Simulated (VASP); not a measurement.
# TlNi2S2 (P1) in VASP: single point with r2SCAN

Aim: the single point of TlNi2S2 with r2SCAN.

Everything below comes from runs of VASP 6.6.1. Logs are shortened: lines on timing, memory, paths and dates and some standing lists are left out, and cuts for length are marked.

## 1. The cell of the first run

The typed cell holds 5 atoms: a = 3.698 Å, b = 3.682 Å, c = 7.040 Å, α = 73.46°, β = 75.78°, γ = 92.96°.

## 2. Single point, r2SCAN, collinear spin, ferromagnetic start

Contents of POSCAR:

```
TlNi2S2
1.0
   -0.0952930000      3.6970190000      0.0060580000
    3.6796070000     -0.0952930000     -0.0750130000
    1.9184640000      1.7906620000     -6.5326910000
Ni S Tl
2 2 1
Direct
    0.7515870000      0.2242490000      0.5053860000
    0.3271810000      0.7885920000      0.4845320000
    0.4155210000      0.4387730000      0.2520160000
    0.6296880000      0.5794840000      0.7079860000
    0.9627340000      0.9308490000      0.0131300000
```

Contents of INCAR.step1:

```
SYSTEM = TlNi2S2
ALGO = Normal
EDIFF = 1E-4
ENCUT = 520
GGA = PE
ISMEAR = -1
ISPIN = 2
LASPH = .TRUE.
LCHARG = .FALSE.
LMAXMIX = 4
LREAL = .FALSE.
LWAVE = .TRUE.
MAGMOM = 2 2 0 0 0
NBANDS = 34
NELM = 150
PREC = Accurate
SIGMA = 0.1
```

Contents of INCAR.step2:

```
SYSTEM = TlNi2S2
ALGO = Normal
EDIFF = 1E-6
ENCUT = 520
ISIF = 2
ISMEAR = -1
ISPIN = 2
ISTART = 1
LASPH = .TRUE.
LCHARG = .FALSE.
LMAXMIX = 4
LMIXTAU = .TRUE.
LORBIT = 11
LREAL = .FALSE.
LWAVE = .FALSE.
MAGMOM = 2 2 0 0 0
METAGGA = R2SCAN
NBANDS = 34
NELM = 150
PREC = Accurate
SIGMA = 0.1
```

Contents of KPOINTS:

```
Automatic mesh
0
Gamma
  5 5 3
  0 0.5 0
```

Potentials or basis: VASP PAW PBE potentials, release 64 (Ni, S, Tl_d).

Started as:

```console
$ cat potpaw_PBE.64/Ni/POTCAR potpaw_PBE.64/S/POTCAR potpaw_PBE.64/Tl_d/POTCAR > POTCAR
$ cp INCAR.step1 INCAR
$ mpirun -np 1 vasp_std > vasp.out
$ cp INCAR.step2 INCAR
$ mpirun -np 1 vasp_std > vasp.out
```

OUTCAR:

```text
SYSTEM = TlNi2S2
   EDIFF = 1E-6
   ENCUT = 520
   ISIF = 2
   ISMEAR = -1
   ISPIN = 2
   ISTART = 1
   LASPH = .TRUE.
   LORBIT = 11
   LREAL = .FALSE.
   METAGGA = R2SCAN
   NELM = 150
   PREC = Accurate

 ion  position               nearest neighbor table
   1  0.752  0.224  0.505-   4 2.18   2 2.25   4 2.35   3 2.40   3 2.58   2 2.66   2 2.73   2 2.84
                             5 3.57
   2  0.327  0.789  0.485-   4 2.14   1 2.25   3 2.33   3 2.44   4 2.61   1 2.66   1 2.73   1 2.84
                             5 3.44
   3  0.416  0.439  0.252-   2 2.33   1 2.40   2 2.44   5 2.53   1 2.58   5 2.98   5 3.31   5 3.46

   4  0.630  0.579  0.708-   2 2.14   1 2.18   1 2.35   2 2.61   5 3.20   5 3.24   5 3.24   5 3.42

   5  0.963  0.931  0.013-   3 2.53   3 2.98   4 3.20   4 3.24   4 3.24   3 3.31   4 3.42   2 3.44
                             3 3.46   1 3.57

  LATTYP: Found a triclinic cell.
 ALAT       =     3.6816050006
 B/A-ratio  =     1.3803165680
 C/A-ratio  =     2.8462605160
 COS(alpha) =     0.0127657653
 COS(beta)  =     0.5790636928
 COS(gamma) =     0.6868750820

  Lattice vectors:

 A1 = (  -3.6796070000,   0.0952930000,   0.0750130000)
 A2 = (  -3.5843140000,  -3.6017260000,   0.0689550000)
 A3 = (  -5.7886570000,   5.6986690000,   6.6198200000)

Analysis of symmetry for initial positions (statically):
=====================================================================
 Subroutine PRICEL returns:
 Original cell was already a primitive cell.

 Routine SETGRP: Setting up the symmetry group for a
 triclinic supercell.

 Subroutine GETGRP returns: Found  1 space group operations
 (whereof  1 operations were pure point group operations)
 out of a pool of  2 trial point group operations.

The static configuration has the point symmetry C_1 .

Analysis of symmetry for dynamics (positions and initial velocities):
=====================================================================
 Subroutine PRICEL returns:
 Original cell was already a primitive cell.

 Routine SETGRP: Setting up the symmetry group for a
 triclinic supercell.

 Subroutine GETGRP returns: Found  1 space group operations
 (whereof  1 operations were pure point group operations)
 out of a pool of  2 trial point group operations.

The dynamic configuration has the point symmetry C_1 .

Analysis of structural, dynamic, and magnetic symmetry:
=====================================================================
 Subroutine PRICEL returns:
 Original cell was already a primitive cell.

 Routine SETGRP: Setting up the symmetry group for a
 triclinic supercell.

 Subroutine GETGRP returns: Found  1 space group operations
 (whereof  1 operations were pure point group operations)
 out of a pool of  2 trial point group operations.

The overall configuration has the point symmetry C_1 .

 Subroutine INISYM returns: Found  1 space group operations
 (whereof  1 operations are pure point group operations),
 and found     1 'primitive' translations

----------------------------------------------------------------------------------------

                                     Primitive cell

  volume of cell :      88.3048

  direct lattice vectors                    reciprocal lattice vectors
    -0.095293000  3.697019000  0.006058000     0.008570796  0.270583455  0.076686051
     3.679607000 -0.095293000 -0.075013000     0.273624113  0.006918055  0.082251848
     1.918464000  1.790662000 -6.532691000    -0.003133998  0.000171484 -0.153949635

  length of vectors
     3.698251876  3.681605001  7.040101293     0.281370956  0.285803046  0.153981627

  position of ions in fractional coordinates (direct lattice)
     0.751587000  0.224249000  0.505386000
     0.327181000  0.788592000  0.484532000
     0.415521000  0.438773000  0.252016000
     0.629688000  0.579484000  0.707986000
     0.962734000  0.930849000  0.013130000

  ion indices of the primitive-cell ions
   primitive index   ion index
                 1           1
                 2           2
                 3           3
                 4           4
                 5           5

----------------------------------------------------------------------------------------

 KPOINTS: Automatic mesh

Automatic generation of k-mesh.
 Grid dimensions read from file:
 generate k-points for:    5    5    3

 Generating k-lattice:

  Cartesian coordinates                     Fractional coordinates (reciprocal lattice)
     0.001714159  0.054116691  0.015337210     0.200000000 -0.000000000  0.000000000
     0.054724823  0.001383611  0.016450370     0.000000000  0.200000000 -0.000000000
    -0.001044666  0.000057161 -0.051316545     0.000000000  0.000000000  0.333333333

  Length of vectors
     0.056274191  0.057160609  0.051327209

  Shift w.r.t. Gamma in fractional coordinates (k-lattice)
     0.000000000  0.500000000  0.000000000

 Subroutine IBZKPT returns following result:
 ===========================================

 Found     38 irreducible k-points:

 Following reciprocal coordinates:
            Coordinates               Weight
  0.000000  0.100000  0.000000      2.000000
  0.200000  0.100000  0.000000      2.000000
  0.400000  0.100000  0.000000      2.000000
 -0.400000  0.100000  0.000000      2.000000
 -0.200000  0.100000 -0.000000      2.000000
 -0.000000  0.300000  0.000000      2.000000
[... 16 lines left out ...]
 -0.200000  0.300000  0.333333      2.000000
  0.000000  0.500000  0.333333      2.000000
 [... further k-points ...]
   k-points           NKPTS =     38   k-points in BZ     NKDIM =     38   number of bands    NBANDS=     34
   number of dos      NEDOS =    301   number of ions     NIONS =      5
   total plane-waves  NPLWV =  42336
   dimension x,y,z NGX =    28 NGY =   28 NGZ =   54
   dimension x,y,z NGXF=    56 NGYF=   56 NGZF=  108
   ions per type =               2   2   1
   NGX,Y,Z   is equivalent  to a cutoff of  12.59, 12.64, 12.75 a.u.
   NGXF,Y,Z  is equivalent  to a cutoff of  25.17, 25.29, 25.50 a.u.
 SYSTEM =  TlNi2S2
   PREC   = accura    normal or accurate (medium, high low for compatibility)
   ISTART =      1    job   : 0-new  1-cont  2-samecut
   ICHARG =      0    charge: 1-file 2-atom 10-const
   ISPIN  =      2    spin polarized calculation?
   LNONCOLLINEAR =      F non collinear calculations
   LSORBIT =      F    spin-orbit coupling
   LASPH  =      T    aspherical Exc in radial PAW
   ENCUT  =  520.0 eV  38.22 Ry    6.18 a.u.   6.88  6.85 13.09*2*pi/ulx,y,z
   NELM   =    150;   NELMIN=  2; NELMDL=  0     # of ELM steps
   EDIFF  = 0.1E-05   stopping-criterion for ELM
   LREAL  =      F    real-space projection
   EDIFFG = 0.1E-04   stopping-criterion for IOM
   NSW    =      0    number of steps for IOM
   IBRION =     -1    ionic relax: 0-MD 1-quasi-New 2-CG
   NFREE  =      0    steps in history (QN), initial steepest desc. (CG)
   ISIF   =      2    stress and relaxation
   ISYM   =      2    0-nonsym 1-usesym 2-fastsym
   POTIM  = 0.5000    time-step for ionic-motion
   TEBEG  =    0.0;   TEEND  =   0.0 temperature during run
   PSTRESS=    0.0 pullay stress
   NELECT =      45.0000    total number of electrons
   NUPDOWN=      -1.0000    fix difference up-down
   EMIN   =  10.00;   EMAX   =-10.00  energy-range for DOS
   EFERMI =   0.00;   METHOD = LEGACY
   ISMEAR =    -1;   SIGMA  =   0.10  broadening in eV -4-tet -1-fermi 0-gaus
   EFERMI_NEDOS =   21; number of points for ismear=-14 and -15
   IALGO  =     38    algorithm
   IMIX   =      4    mixing-type and parameters
     AMIX     =   0.40;   BMIX     =  1.00
     AMIX_MAG =   1.60;   BMIX_MAG =  1.00
  volume/ion in A,a.u.               =      17.66       119.18
  Fermi-wavevector in a.u.,A,eV,Ry     =   1.307628  2.471058 23.264476  1.709891
  Thomas-Fermi vector in A             =   2.438350
   LORBIT       =     11    0 simple, 1 ext, 2 COOP (PROOUT), +10 PAW based schemes
   METAGGA = R2SCAN    functional components
   LHFCALC =     F    Hartree Fock is set to
   AEXX    =    0.0000 exact exchange contribution
   IVDW    =     0    specifies the selected vdW correction
   LEPSILON=     F    determine dielectric tensor
   LRPA    =     F    only Hartree local field effects (RPA)
 spin polarized calculation
  energy-cutoff  :      520.00
  volume of cell :       88.30
 maximum number of plane-waves:      2394
   NGX = 13   NGY = 13   NGZ = 27

 number of electron      44.9999997 magnetization       2.3768241

 Free energy of the ion-electron system (eV)
  ---------------------------------------------------
  ext. energy  EPLUGINS =         0.00000000
  ---------------------------------------------------
  free energy    TOTEN  =       -93.98700430 eV

  energy without entropy =      -93.87005098  energy(sigma->0) =      -93.92852764

 E-fermi :   6.7483     XC(G=0): -11.4398

 val. band max:        6.7341265785   @ k =  -0.4000   0.1000   0.3333
 cond. band min:       6.7493951177   @ k =   0.2000   0.5000   0.3333
 fundamental gap:      0.0152685392
 Fermi energy:         6.7483119518

 spin component 1

 k-point     1 :       0.0000    0.1000    0.0000
  band No.  band energies     occupation
      1      -8.4444      1.00000
      2      -7.4886      1.00000
      3      -5.0205      1.00000
      4      -4.8958      1.00000
      5      -4.8090      1.00000
      6      -4.7199      1.00000
[... 26 lines left out ...]
     33      15.6468      0.00000
     34      16.6345      0.00000

 k-point     2 :       0.2000    0.1000    0.0000
  band No.  band energies     occupation
      1      -8.2015      1.00000
      2      -7.5095      1.00000
      3      -4.9580      1.00000
      4      -4.8480      1.00000
      5      -4.7782      1.00000
      6      -4.7464      1.00000
[... 26 lines left out ...]
     33      16.1755      0.00000
     34      16.3566      0.00000
[... 775 lines left out ...]
     33      16.1170      0.00000
     34      16.7817      0.00000

 k-point    24 :       0.0000    0.5000    0.3333
  band No.  band energies     occupation
      1      -7.7425      1.00000
      2      -7.4591      1.00000
      3      -4.9467      1.00000
      4      -4.8401      1.00000
      5      -4.7645      1.00000
      6      -4.7131      1.00000
[... 26 lines left out ...]
     33      16.0537      0.00000
     34      17.3847      0.00000

 [... further k-points ...]

 spin component 2

 k-point     1 :       0.0000    0.1000    0.0000
  band No.  band energies     occupation
      1      -8.2048      1.00000
      2      -7.1722      1.00000
      3      -5.0071      1.00000
      4      -4.8846      1.00000
      5      -4.7831      1.00000
      6      -4.7032      1.00000
[... 26 lines left out ...]
     33      15.8482      0.00000
     34      16.8303      0.00000

 k-point     2 :       0.2000    0.1000    0.0000
  band No.  band energies     occupation
      1      -7.9546      1.00000
      2      -7.1982      1.00000
      3      -4.9449      1.00000
      4      -4.8368      1.00000
      5      -4.7603      1.00000
      6      -4.7300      1.00000
[... 26 lines left out ...]
     33      16.4043      0.00000
     34      16.5788      0.00000
[... 775 lines left out ...]
     33      16.3879      0.00000
     34      17.0137      0.00000

 k-point    24 :       0.0000    0.5000    0.3333
  band No.  band energies     occupation
      1      -7.4946      1.00000
      2      -7.1183      1.00000
      3      -4.9335      1.00000
      4      -4.8195      1.00000
      5      -4.7494      1.00000
      6      -4.6989      1.00000
[... 26 lines left out ...]
     33      16.2622      0.00000
     34      17.5451      0.00000

 [... further k-points ...]

------------------------ aborting loop because EDIFF is reached ----------------------------------------

  FORCE on cell =-STRESS in cart. coord.  units (eV):
  Direction    XX          YY          ZZ          XY          YZ          ZX
  --------------------------------------------------------------------------------------
  -------------------------------------------------------------------------------------
  Total        1.3765824      2.3464906      1.3755262      2.6026502     -0.1198772      0.3984929
  in kB       24.9763131     42.5740487     24.9571505     47.2217337     -2.1750168      7.2301409
  external PRESSURE =      30.8358374 kB  Pullay stress =       0.0000000 kB

 VOLUME and BASIS-vectors are now :
 -----------------------------------------------------------------------------
  energy-cutoff  :      520.00
  volume of cell :       88.30
      direct lattice vectors                 reciprocal lattice vectors
    -0.095293000  3.697019000  0.006058000     0.008570796  0.270583455  0.076686051
     3.679607000 -0.095293000 -0.075013000     0.273624113  0.006918055  0.082251848
     1.918464000  1.790662000 -6.532691000    -0.003133998  0.000171484 -0.153949635

 POSITION                                       TOTAL-FORCE (eV/Angst)
 -----------------------------------------------------------------------------------
      1.72309      3.66224     -3.31380         0.465491      1.021331      0.290793
      3.80009      2.00208     -3.22247        -0.731315     -1.724657      0.644349
      2.05840      1.94565     -1.67674        -1.286897     -1.074053     -2.608784
      3.43051      3.54051     -4.66471         0.644538      0.867042      0.534304
      3.35861      3.49405     -0.14977         0.908183      0.910337      1.139339
 -----------------------------------------------------------------------------------
    total drift:                                0.001324     -0.007828     -0.000414

  FREE ENERGIE OF THE ION-ELECTRON SYSTEM (eV)
  ---------------------------------------------------
  free  energy   TOTEN  =       -93.9870042974 eV

  energy  without entropy=      -93.8700509847  energy(sigma->0) =      -93.92852764

 total charge

# of ion       s       p       d       tot
------------------------------------------
    1        0.424   0.473   8.379   9.277
    2        0.428   0.483   8.395   9.306
    3        1.337   2.355   0.000   3.692
    4        1.334   2.353   0.000   3.687
    5        1.260   0.273   9.675  11.207
--------------------------------------------------
tot          4.783   5.938  26.449  37.169

 magnetization (x)

# of ion       s       p       d       tot
------------------------------------------
    1       -0.002   0.004   0.939   0.942
    2       -0.004   0.000   0.908   0.905
    3        0.010   0.151   0.000   0.161
    4        0.012   0.194   0.000   0.206
    5        0.011   0.007   0.005   0.023
--------------------------------------------------
tot          0.027   0.356   1.853   2.236
```

Run time: 9.1 min. Hardware: 1 thread of Intel Xeon 6975P-C (Granite Rapids), shared host; peak memory 0.36 GiB.

What came out:

| Quantity | Value |
| --- | --- |
| Free energy | -93.9870 eV |
| Pressure | 3.1 GPa |
| Largest force | 3.101 eV/Å |
| Net moment | 2.38 μB per cell |
| Site moments | Ni +0.94, +0.91; S +0.16, +0.21; Tl +0.02 μB |
| Valence electrons inside the program's atomic spheres | Ni 9.28, 9.31; S 3.69; Tl 11.21 |

Forces in eV/Å, atoms in the order of the input:
```
Ni   0.465  1.021  0.291
Ni  -0.731 -1.725  0.644
S   -1.287 -1.074 -2.609
S    0.645  0.867  0.534
Tl   0.908  0.910  1.139
```

Caveat: the cell stands under pressure; the PAW data sets were made with another functional, which shifts forces and pressure a little; spin-orbit coupling is left out, which moves the levels of the heavy elements.
